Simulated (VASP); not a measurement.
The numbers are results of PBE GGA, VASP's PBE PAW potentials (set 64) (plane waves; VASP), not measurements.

Input for VASP

KPOINTS:
```
Automatic mesh
0
Gamma
6 6 6
0 0 0
```

INCAR:
```
! general
SYSTEM =SrTiO3
PREC   =Accurate
ENCUT  =620
LREAL  =.FALSE.
LASPH  =.TRUE.

! electronic loop
EDIFF  =1E-6
NELM   =100
ALGO   =Normal
LMAXMIX=4

! smearing
ISMEAR =0
SIGMA  =0.05

! functional
GGA    =PE

! ions
IBRION =2
NSW    =40
ISIF   =3
EDIFFG =-0.02
PSTRESS=50

! output
LWAVE  =.FALSE.
LCHARG =.FALSE.
```

POSCAR:
```
SrTiO3
1.0
  3.9033398521   0.0000000000   0.0000000000
  0.0000000000   3.9033398521   0.0000000000
  0.0000000000   0.0000000000   3.9033398521
Sr Ti O
1 1 3
Direct
  0.0000000000   0.0000000000   0.0000000000
  0.5000000000   0.5000000000   0.5000000000
  0.5000000000   0.0000000000   0.5000000000
  0.0000000000   0.5000000000   0.5000000000
  0.5000000000   0.5000000000   0.0000000000
```

POTCAR, in this order: Sr_sv Ti_sv O (PBE.64 set). Program: vasp_std.

### Question
Estimate the energy per atom (σ→0) and band gap (on the k-mesh).

### Answer

The energy per atom (σ→0) is -8.016 eV/atom. The band gap (on the k-mesh) is 1.86 eV.

**OSZICAR**
```
...
DAV:  10    -0.400897011861E+02   -0.40996E-02   -0.10710E-01  1288   0.238E+00    0.781E-01
DAV:  11    -0.400823448878E+02    0.73563E-02   -0.53883E-02  1520   0.199E+00    0.146E-01
DAV:  12    -0.400822713776E+02    0.73510E-04   -0.20903E-03  1200   0.522E-01    0.603E-02
DAV:  13    -0.400823004041E+02   -0.29027E-04   -0.21627E-04  1336   0.110E-01    0.482E-02
DAV:  14    -0.400822911723E+02    0.92318E-05   -0.47011E-05  1400   0.550E-02    0.129E-02
DAV:  15    -0.400822916240E+02   -0.45168E-06   -0.12291E-05  1376   0.269E-02    0.646E-03
DAV:  16    -0.400822913422E+02    0.28177E-06   -0.18453E-06   880   0.179E-02
   1 F= -.38226332E+02 E0= -.38226332E+02  d E =-.382263E+02
```

The compound is SrTiO3 in the cubic perovskite structure, the ideal cubic form; the compound is cubic at room temperature and distorts only at low temperature. It was relaxed first under an external pressure of 5 GPa. With PSTRESS set, F and E0 in the last line of OSZICAR include the pressure–volume term; the energy per atom above leaves it out.
